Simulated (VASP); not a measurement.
Data:

```
CELL_PARAMETERS angstrom
     -1.37335     1.37335     1.37335
      1.37335    -1.37335     1.37335
      1.37335     1.37335    -1.37335
ATOMIC_POSITIONS crystal
  Mn 0.00000 0.00000 0.00000
```
Starting moments (μB, in the order of the record's atoms Mn): -0.4.

The numbers are results of PBEsol GGA, VASP's PBE PAW potentials (set 64) (plane waves; VASP), not measurements. Run with 400 eV cut-off, Gaussian smearing of 0.050 eV, potentials Mn_pv.

Q: Give the spin-up energies of bands 4 to 9 at the high-symmetry points, in eV from the Fermi level.

A: 
```json
[
 {"band": "4", "Γ": "-8.76", "H": "-4.78", "N": "-4.96", "P": "-2.80"},
 {"band": "5", "Γ": "-1.33", "H": "-4.78", "N": "-2.90", "P": "-2.80"},
 {"band": "6", "Γ": "-1.33", "H": "2.07", "N": "0.78", "P": "-2.80"},
 {"band": "7", "Γ": "-1.33", "H": "2.07", "N": "0.79", "P": "1.19"},
 {"band": "8", "Γ": "0.79", "H": "2.07", "N": "1.13", "P": "1.19"},
 {"band": "9", "Γ": "0.79", "H": "10.99", "N": "2.46", "P": "10.43"}
]
```

Q: Give the spin-down energies of bands 4 to 9 at the high-symmetry points, in eV from the Fermi level.

A: 
| band | Γ | H | N | P |
|---|---|---|---|---|
| 4 | -8.89 | -5.30 | -5.37 | -3.24 |
| 5 | -1.90 | -5.30 | -3.42 | -3.24 |
| 6 | -1.90 | 1.41 | 0.04 | -3.24 |
| 7 | -1.90 | 1.41 | 0.32 | 0.38 |
| 8 | 0.01 | 1.41 | 0.66 | 0.38 |
| 9 | 0.01 | 10.83 | 1.79 | 10.09 |

It has no gap at this level: it comes out as a metal or semimetal.

The structure comes from a measured Mn entry (Im-3m) of the Crystallography Open Database, whose conditions weren't checked. It was relaxed first, which changed the volume by -29 %.
